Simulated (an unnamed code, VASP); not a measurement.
# Cross-check of SiSe2 between VASP and the unnamed code

Wanted: the spread between two codes on one cell, functional and k mesh. The cell is taken from a series of runs on this material, whose earlier steps may have relaxed, scaled, displaced or heated it; both programs get it as it stands.

Main program and level: unnamed code; plane waves, with VASP 6.6.1 beside it; PBE.

## (1) The starting structure

The cell holds 3 atoms: 1 Si and 2 Se. Its edges and angles: a = 3.573 Å, b = 3.471 Å, c = 30.460 Å, α = 90.0°, β = 90.0°, γ = 121.0°. Vacuum lies along c.

## (2) the unnamed code: zone-centre phonons, PBE

The unnamed code runs on its PAW soft_1 files.

Second derivatives magnify differences that forces hide, and they need a tight electronic threshold.

input.yaml

```yaml
crystal:
  lattice:
    - [3.5733502506, 0.0, 0.0]
    - [-1.7866751253, 2.9755885516, 0.0]
    - [0.0, 0.0, 30.46]
  atoms:
    - { symbol: Si, position: [0.3336204864, 0.6672409727, 0.3282994091] }
    - { symbol: Se, position: [0.6665230901, 0.3330461803, 0.3804187579] }
    - { symbol: Se, position: [0.6665230901, 0.3330461803, 0.2761800603] }
  periodic: [true, true, false]
kpoints:
  mp_grid: { grid: [15, 15, 1] }
hamiltonian:
  xc: pbe
  pseudopotentials: { kind: paw, paw: { folder: soft_1 } }
scf:
  occupations: { method: methfessel_paxton, width: 0.2 }
output:
  eigenvalues: true
phonons:
  method: dfpt
```

On the command line:

```console
$ dft run input.yaml --threads 4 --pin off --max-ram 16384MiB --backend cpu --events-out ev --progress --plain --runs-dir out
```

Numbers of over 12 decimals in the logs are rounded to 6 here.

What it wrote:

```text
Warning: crystal.symmetry: narrowed to the stabiliser of the run's FFT grids — unitary ops 4 → 2. A phonons.method: dfpt run fills in the rows of the dynamical matrix that it does not solve by its symmetry operations, which is exact only for operations that map its FFT grids onto themselves: filled in by any other, the frequencies could depend on the order in which like atoms are typed, or, by more than the grids' own error, on where the crystal sits among the grids' points. Excluded: 2 operations. The run can therefore solve more perturbations, solve them on more k-points, or both, and cost more. [rest of the remark cut]
Engine: dft, aarch64-unknown-linux-gnu
Pseudopotentials: kind: paw
Pseudopotential: Si, paw, valence charge 4, recommended cutoff 420 eV (normal), soft_1/Si.paw
Pseudopotential: Se, paw, valence charge 16, recommended cutoff 420 eV (normal), soft_1/Se.paw
Functional definition: PBE
  parameter kappa = 0.804
  parameter beta = 0.066725
  exchange = pbe_x(kappa = kappa, mu = beta*pi^2/3)
  correlation = pbe_c(beta = beta)
Crystal: 3 atoms, lattice volume = 323.876 Å³
Basis set: ecut = 420 eV, 6265 PW (Γ), exchange–correlation on 48×48×432 points (8 copies of the dense FFT grid, shifted against one another)
Bands: 22, of which v1, the nominal top of the filled ones, is band 18 counted from 1 (17 counted from 0)
Symmetry: 4 space group operations
k-points: 64 of 225 (irreducible under 2 space group operations, time reversal used)
Non-local potential: Si, projectors of the file, l = 0: 2, l = 1: 2, l = 2: 1
Non-local potential: Se, projectors of the file, l = 0: 2, l = 1: 2, l = 2: 3, l = 3: 1
PAW form: soft (Blöchl's): semilocal exchange-correlation on the pseudo side does not see the compensation charge
PAW one-centre angular grid: Si, 110 points (default); XC on 64 Gauss nodes
PAW one-centre angular grid: Se, 590 points (default); XC on 64 Gauss nodes
Initial density: superposition of atomic densities (neutral atoms: chi_scale 0, normalization atom)
Initial wavefunctions: pseudopotential atomic-orbital guess
Functional: x = pbe(κ = 0.804, μ = 0.219515), c = pbe(β = 0.066725)
iter 1 solved again at ethr=1.94e-3 eV; its pass at ethr=3.10e-3 eV (dr2=6.98e-1 eV) is discarded
SCF iter   1: F=—  HF=-11573.896463 eV  |F-HF|=—  |Δ(HF+E_count)|=         —  Δρ=1.39e-2  dr2=7.04e-1  ethr=1.94e-3  ⟨swp⟩=1.2  Hψ=11670  notcnv=0
preconditioner: auto → LDOS  [metal: Δε(μ)=0.012 eV  Ē_g=9.252 eV  σ=0.200 eV  W_gap=0.05  n_scr=18 (ndim 8)  ℏωp=8.3 eV  f_vac=0.763  D(μ)=1.05/eV (n_scr^D=6)  β→1.0]
SCF iter   2: F=—  HF=-11573.754256 eV  |F-HF|=—  |Δ(HF+E_count)|=   1.42e-1  S|Δr|=    0.00e0  Δρ=4.20e-3  dr2=8.36e-2  ethr=1.94e-3  ⟨swp⟩=3.2  Hψ=2743  notcnv=0
SCF iter   3: F=—  HF=-11573.731942 eV  |F-HF|=—  |Δ(HF+E_count)|=   2.23e-2  S|Δr|=    0.00e0  Δρ=1.37e-3  dr2=1.56e-2  ethr=2.32e-4  ⟨swp⟩=3.9  Hψ=4006  notcnv=0
SCF iter   4: F=—  HF=-11573.726904 eV  |F-HF|=—  |Δ(HF+E_count)|=   5.04e-3  S|Δr|=    0.00e0  Δρ=2.53e-4  dr2=3.22e-4  ethr=4.33e-5  ⟨swp⟩=3.8  Hψ=3145  notcnv=0
SCF iter   5: F=—  HF=-11573.726884 eV  |F-HF|=—  |Δ(HF+E_count)|=   2.03e-5  S|Δr|=    0.00e0  Δρ=6.79e-5  dr2=2.21e-5  ethr=8.93e-7  ⟨swp⟩=3.6  Hψ=2423  notcnv=0
SCF iter   6: F=—  HF=-11573.726899 eV  |F-HF|=—  |Δ(HF+E_count)|=   1.54e-5  S|Δr|=    0.00e0  Δρ=1.81e-5  dr2=1.59e-6  ethr=6.13e-8  ⟨swp⟩=4.0  Hψ=3249  notcnv=0
SCF iter   7: F=—  HF=-11573.726932 eV  |F-HF|=—  |Δ(HF+E_count)|=   3.31e-5  S|Δr|=    0.00e0  Δρ=4.20e-6  dr2=5.71e-8  ethr=4.42e-9  ⟨swp⟩=3.0  Hψ=3121  notcnv=0
SCF iter   8: F=—  HF=-11573.726932 eV  |F-HF|=—  |Δ(HF+E_count)|=   1.48e-7  S|Δr|=    0.00e0  Δρ=7.86e-7  dr2=2.26e-9  ethr=1.59e-10  ⟨swp⟩=3.2  Hψ=2520  notcnv=0
SCF iter   9: F=—  HF=-11573.726932 eV  |F-HF|=—  |Δ(HF+E_count)|=   1.02e-8  S|Δr|=    0.00e0  Δρ=1.65e-7  dr2=9.06e-11  ethr=6.29e-12  ⟨swp⟩=3.1  Hψ=3073  notcnv=0
SCF iter  10: F=—  HF=-11573.726932 eV  |F-HF|=—  |Δ(HF+E_count)|=  9.80e-10  S|Δr|=    0.00e0  Δρ=6.14e-8  dr2=1.48e-11  ethr=1.00e-12  ⟨swp⟩=14.9  Hψ=10891  notcnv=0
SCF iter  11: F=-11573.726932 eV  HF=-11573.726932 eV  |F-HF|=8.37e-11  |Δ(HF+E_count)|=  1.36e-10  S|Δr|=    0.00e0  Δρ=1.22e-8  dr2=3.41e-13  ethr=1.00e-12  ⟨swp⟩=8.0  Hψ=7301  notcnv=0
SCF 1 converged in 11 iterations: F = -11573.726932 eV  dr2 = 3.41e-13
  greatest PAW one-centre occupation: 1.000 electrons in one spin orbital (limit 2), on the Se atom at site 1 (counted from 0), in its partial waves of l = 2
DFPT response loops at Γ: preconditioner auto → none (partly filled bands, converged f_vac=0.766); β = 0.50; Broyden in place of MSR1
SCF converged after 11 iterations
Stability not checked: this state was not tested for a lower state beside it, because cold or Methfessel-Paxton smearing, or corrected tetrahedra, fill the levels in a way that the test cannot read (fill_not_monotonic; see scf.lower_state_search)
Free energy (F): -11573.726932 eV
Harris-Foulkes:  -11573.726932 eV  (|F-HF|=8.37e-11)
Internal energy: -11573.727036 eV  (E = F + TS)
E sigma→0 (E₀):  -11573.726958 eV
Entropy (-TS):   0.000104 eV (0.035 meV/atom)
Fermi energy:    -5.349022 eV
Step filling:    the computed levels leave a gap of 0.0245 eV = 0.1 smearing widths at the electron count; against every level under it full and every level over it empty, smearing changes F+E_penalty+E_count by +1.065 meV and its σ→0 estimate by +1.040 meV
--- Per-component energies (eV) ---
  E_band       = -1238.318585
  E_kinetic    = 261.043269
  E_local      = -69547.362504  (includes V_loc(G=0)·N_el)
  E_nonlocal   = -687.621566
  E_hartree    = 34670.508537
  E_xc         = -225.643587
  E_vxc        = -227.225732  (∫ρ·V_xc dr)
  E_paw        = -4771.416754  (= ΣΔE_a)
  E_vpaw       = -378.168383  (= ΣTr[D̂ρ^β])
  E_aug_tail   = -0.000737  (compensation charges beyond the density's cutoff)
  E_ewald      = 28726.766306
  E_smearing   = 0.000104  (= −TS)
  E_closure    = -0.000000  (closes the sum)
  Σ components = -11573.726932   (vs F -11573.726932, Δ=0.00e0)
--- Band table (eV; the first three rows and the last of 64) ---
  k-point 0: bands = [... 14 lower, -6.5435, -6.3303, -5.1344, -4.9393, -4.5123, -2.2425, -1.7646, -1.4510]
  k-point 1: bands = [... 14 lower, -6.9222, -6.6806, -5.3376, -5.2153, -4.1278, -2.0689, -1.9176, -1.1649]
  k-point 2: bands = [... 14 lower, -7.5216, -7.0169, -6.1648, -5.4299, -3.8574, -2.0552, -1.6579, -0.7006]
  k-point 63: bands = [... 14 lower, -9.6773, -9.5479, -7.5220, -6.0917, -4.3307, -2.3717, -0.5636, -0.0581]
--- Phonons (Γ-DFPT): 9 representative perturbations + reference, on 64 of 225 k-points (Σ response iterations 33) ---
  ASR residual: 2.410e-5 → 0.000e0 eV/Å²; symmetrization residual: 1.617e-6 eV/Å²
  The last average, over the group as it would stand without the narrowing to the FFT grids, took up to 1.675e-6 eV/Å² of the zone centre's force constants
  ASR residual per site (eV/Å²): 2.41e-5 9.50e-6 6.27e-6
  Γ frequencies (cm⁻¹): -121.59 -114.16 0.00 0.00 0.00 166.91 198.86 224.87 354.19
  non-analytic LO–TO correction: not included (Born effective charges unavailable; polar crystals: no LO–TO splitting at Γ)
```

Run time: 2.1 min. Hardware: 4 threads of Arm Neoverse V1, shared host; peak memory 1.8 GiB.

In the SCF lines HF is the Harris–Foulkes energy and dr2 the Hartree energy of the density residual, in eV; the loop may stop once dr2 is under the threshold and the program's other checks hold. Hψ counts applications of the Hamiltonian.

(Part 1 of 2 ends here.)

[Lines on the potential files, build, host, timing and source positions are cut from VASP's logs without a mark.]

[Logs are printed without paths, hosts, clocks, repeated set-up lines and the standing remarks that a program may print on its own settings, such as how far it seeks lower states.]

[Hosts, paths, dates, database ids (printed as entryN), source tags and the programs' standing remarks are cut or masked in the printed files.]

[VASP runs that did not converge can be left out without a line of their own.]
